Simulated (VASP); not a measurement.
All values below come from r2SCAN meta-GGA, VASP's PBE PAW potentials (set 64) (plane waves; VASP).

VASP input:

KPOINTS:
```
K-points
0
gamma
7 7 7
```

**INCAR**
```
SYSTEM = Al3GaN4
PREC = Accurate; ENCUT = 520; LREAL = F
LASPH = T; NBANDS = 78
EDIFF = 1E-7; NELM = 100; ALGO = Normal
LMAXMIX = 4; LMIXTAU = T
ISMEAR = 0; SIGMA = 0.01
METAGGA = R2SCAN
LWAVE = F; LCHARG = F; NEDOS = 1001
LOPTICS = T; LPEAD = T; CSHIFT = 0.1
```

File POSCAR:
```
Al3GaN4
4.4013740
  1.0000000946   0.0000000000   0.0000000000
  0.0000000000   1.0000000946   0.0000000000
  0.0000000000   0.0000000000   1.0000000946
Al Ga N
3 1 4
Direct
  0.5000000000   0.5000000000   0.0000000000
  0.0000000000   0.5000000000   0.5000000000
  0.5000000000   0.0000000000   0.5000000000
  0.0000000000   0.0000000000   0.0000000000
  0.7440048601   0.7440048601   0.2559951399
  0.7440048601   0.2559951399   0.7440048601
  0.2559951399   0.2559951399   0.2559951399
  0.2559951399   0.7440048601   0.7440048601
```

POTCAR, in this order: Al Ga_d N (PBE.64 set). Program: vasp_std.

Question: What does the run give for the energy per atom (σ→0), band gap (on the k-mesh)?

Answer: 
* **energy per atom (σ→0)**: -9.930 eV/atom
* **band gap (on the k-mesh)**: 4.01 eV

OSZICAR:
```
...
DAV:  19    -0.794375498942E+02   -0.11979E-05   -0.24313E-06  3800   0.516E-03    0.896E-03
DAV:  20    -0.794375507614E+02   -0.86724E-06   -0.10324E-06  3478   0.707E-03    0.184E-03
DAV:  21    -0.794375511888E+02   -0.42741E-06   -0.25528E-07  3968   0.158E-03    0.101E-03
DAV:  22    -0.794375514835E+02   -0.29466E-06   -0.26271E-08  3022   0.124E-03    0.950E-04
DAV:  23    -0.794375516067E+02   -0.12321E-06   -0.39383E-08  3120   0.136E-03    0.322E-04
DAV:  24    -0.794375516401E+02   -0.33471E-07   -0.91313E-09  1902   0.464E-04
   1 F= -.79437552E+02 E0= -.79437552E+02  d E =-.831745E-32
 imaginary and real dielectric function
```

The structure comes from a computed database's Al3GaN4 entry (P-43m); how it stands against other phases isn't given here. This run holds the cell fixed; it lies close to its r2SCAN equilibrium, with a residual pressure of only 0.03 GPa in size.
